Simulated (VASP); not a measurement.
VASP runs on Cu (fcc) share one base input (PBE GGA, plane waves, VASP's PBE PAW potentials (set 64)) and change the settings named in each case.

INCAR:
```
SYSTEM = Cu
PREC = Accurate
ENCUT = 400
EDIFF = 1E-6
NELM = 100
ALGO = Normal
LREAL = .FALSE.
LASPH = .TRUE.
ISMEAR = 1
SIGMA = 0.1
GGA = PE
LMAXMIX = 4
LWAVE = .FALSE.
LCHARG = .FALSE.
ISIF = 2
```

File KPOINTS:
```
Automatic mesh
0
Gamma
16 16 16
0 0 0
```

POSCAR:
```
Cu
1.0
  0.0000000000   1.7777620000   1.7797720000
  1.7966010000   0.0000000000   1.7797720000
  1.7966010000   1.7777620000   0.0000000000
Cu
1
direct
  0.0000000000   0.0000000000   0.0000000000
```

POTCAR, in this order: Cu (PBE.64 set). Program: vasp_std.

```json
[
 {"change": "base run", "E(σ→0) (eV/atom)": "-3.7123", "pressure (GPa)": "7.93", "−TS (eV)": "-0.0001", "irreducible k-points": "621"},
 {"change": "KGAMMA = .TRUE., KSPACING = 0.5, KPOINTS file removed", "E(σ→0) (eV/atom)": "-3.7539", "pressure (GPa)": "7.61", "−TS (eV)": "0.0000", "irreducible k-points": "64"},
 {"change": "KGAMMA = .TRUE., KSPACING = 0.8, KPOINTS file removed", "E(σ→0) (eV/atom)": "-3.5424", "pressure (GPa)": "9.78", "−TS (eV)": "0.0010", "irreducible k-points": "18"},
 {"change": "KGAMMA = .TRUE., KSPACING = 0.35, KPOINTS file removed", "E(σ→0) (eV/atom)": "-3.7253", "pressure (GPa)": "7.89", "−TS (eV)": "0.0000", "irreducible k-points": "125"},
 {"change": "KGAMMA = .TRUE., KSPACING = 0.3, KPOINTS file removed", "E(σ→0) (eV/atom)": "-3.7185", "pressure (GPa)": "7.53", "−TS (eV)": "0.0002", "irreducible k-points": "216"},
 {"change": "KGAMMA = .TRUE., KSPACING = 0.25, KPOINTS file removed", "E(σ→0) (eV/atom)": "-3.7133", "pressure (GPa)": "7.71", "−TS (eV)": "0.0000", "irreducible k-points": "343"}
]
```

Left out are runs that ran out of time, are held back, or changed the cell or the kind of run, fixed moments of cells without a moment, rows past the twelfth, gaps on odd meshes, pressures of charged cells and columns that move by less than the noise.

The compound is Cu in the fcc structure. The cell was not relaxed at this level, it is distorted from the ideal structure.
